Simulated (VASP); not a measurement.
```
CELL_PARAMETERS angstrom
      0.00000     2.17841     2.17841
      2.17841     0.00000     2.17841
      2.17841     2.17841     0.00000
ATOMIC_POSITIONS crystal
  Ta 0.00000 0.00000 0.00000
  C  0.50000 0.50000 0.50000
```

Method: PBE GGA with D3 dispersion (Becke-Johnson damping), VASP's PBE PAW potentials (set 64) (plane waves; VASP 6.6.1). Numerical set-up: 520 eV cut-off, 14×14×14 Γ-centred mesh, first-order Methfessel-Paxton smearing of 0.10 eV, potentials Ta_pv C.

Give the stress tensor in GPa (positive for a compressed cell).

```
23.99   0.00   0.00
 0.00  23.99   0.00
 0.00   0.00  23.99
```
The pressure is its mean diagonal, 23.99 GPa.

The compound is TaC in the rock salt structure. This cell is one point of a volume scan, at 0.94 of the reference volume. The electron count is odd and the run is not spin-polarised, which forces a metal.
